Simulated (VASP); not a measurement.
These are LDA (Ceperley-Alder, Perdew-Zunger), VASP's LDA PAW potentials (set 64) (plane waves; VASP) values and carry that method's errors.

A VASP calculation is set up with these files.

### KPOINTS
```
Automatic mesh
0
Gamma
8 8 5
0 0 0
```

### INCAR
```
ALGO = Normal
EDIFF = 1E-6
EDIFFG = -0.02
ENCUT = 620
IBRION = 2
ISIF = 3
ISMEAR = 0
LASPH = T
LCHARG = F
LMAXMIX = 4
LREAL = F
LWAVE = F
NELM = 100
NSW = 40
PREC = Accurate
PSTRESS = 450
SIGMA = 0.05
SYSTEM = ZnO
```

### POSCAR
```
ZnO
1
    1.5019279889    -2.6014160766    -0.0000000000
    1.5019279889     2.6014160766    -0.0000000000
   -0.0000000000     0.0000000000     4.8576321824
Zn O
2 2
Direct
  0.6666670000   0.3333330000   0.5019084266
  0.3333330000   0.6666670000   0.0019084266
  0.6666670000   0.3333330000   0.8800915734
  0.3333330000   0.6666670000   0.3800915734
```

POTCAR, in this order: Zn O (LDA.64 set). Program: vasp_std.

What VASP printed:

### OSZICAR
```
       N       E                     dE             d eps       ncg     rms          rms(c)
DAV:   1     0.313647608748E+03    0.31365E+03   -0.21364E+04  1336   0.291E+03
DAV:   2     0.746901179599E+01   -0.30618E+03   -0.29474E+03  1398   0.501E+02
DAV:   3    -0.230033338526E+02   -0.30472E+02   -0.30277E+02  1518   0.167E+02
DAV:   4    -0.235752310830E+02   -0.57190E+00   -0.57117E+00  1476   0.232E+01
DAV:   5    -0.235793148778E+02   -0.40838E-02   -0.40834E-02  1524   0.193E+00    0.229E+01
DAV:   6    -0.201563194996E+02    0.34230E+01   -0.10330E+01  2218   0.690E+01    0.150E+01
DAV:   7    -0.202954452710E+02   -0.13913E+00   -0.27506E+00  1320   0.184E+01    0.783E+00
DAV:   8    -0.202731623793E+02    0.22283E-01   -0.56845E-01  1878   0.747E+00    0.156E+00
DAV:   9    -0.202335395979E+02    0.39623E-01   -0.12762E-01  2222   0.711E+00    0.257E-01
DAV:  10    -0.202359660701E+02   -0.24265E-02   -0.32708E-02  1332   0.143E+00    0.152E-01
DAV:  11    -0.202356382100E+02    0.32786E-03   -0.12065E-03  2040   0.603E-01    0.312E-02
DAV:  12    -0.202356568242E+02   -0.18614E-04   -0.13628E-04  1776   0.254E-01    0.242E-02
DAV:  13    -0.202356514003E+02    0.54239E-05   -0.11528E-05  1892   0.823E-02    0.749E-03
DAV:  14    -0.202356513258E+02    0.74535E-07   -0.55340E-06  1372   0.224E-02
   1 F= -.95742207E+01 E0= -.95742207E+01  d E =-.957422E+01
```

### OUTCAR
```
------------------------ aborting loop because EDIFF is reached ----------------------------------------
  FORCE on cell =-STRESS in cart. coord.  units (eV):
  Direction    XX          YY          ZZ          XY          YZ          ZX
  --------------------------------------------------------------------------------------
  Total       10.6195579     10.6195619     10.6638470      0.0000000     -0.0000000      0.0000000
  in kB      448.2326273    448.2327963    450.1019931      0.0000000     -0.0000000      0.0000000
  external PRESSURE =      -1.1441944 kB  Pullay stress =     450.0000000 kB
  volume of cell :       37.96
      direct lattice vectors                 reciprocal lattice vectors
     1.501927989 -2.601416077  0.000000000     0.332905441 -0.192203010  0.000000000
     1.501927989  2.601416077  0.000000000     0.332905441  0.192203010  0.000000000
     0.000000000  0.000000000  4.857632182     0.000000000  0.000000000  0.205861614
  FREE ENERGIE OF THE ION-ELECTRON SYSTEM (eV)
  ---------------------------------------------------
  free  energy   TOTEN  =       -20.2356513258 eV

  energy  without entropy=      -20.2356513258  energy(sigma->0) =      -20.23565133
  enthalpy is  TOTEN    =        -9.5742207170 eV   P V=       10.6614306088

 reached required accuracy - stopping structural energy minimisation
```
(Selected blocks of OUTCAR.)

The compound is ZnO in the wurtzite structure, which is not the stable phase at this pressure: ZnO turns to rocksalt well below it, and the relaxation merely stays in the wurtzite form it started from. It was relaxed first under an external pressure of 45 GPa.
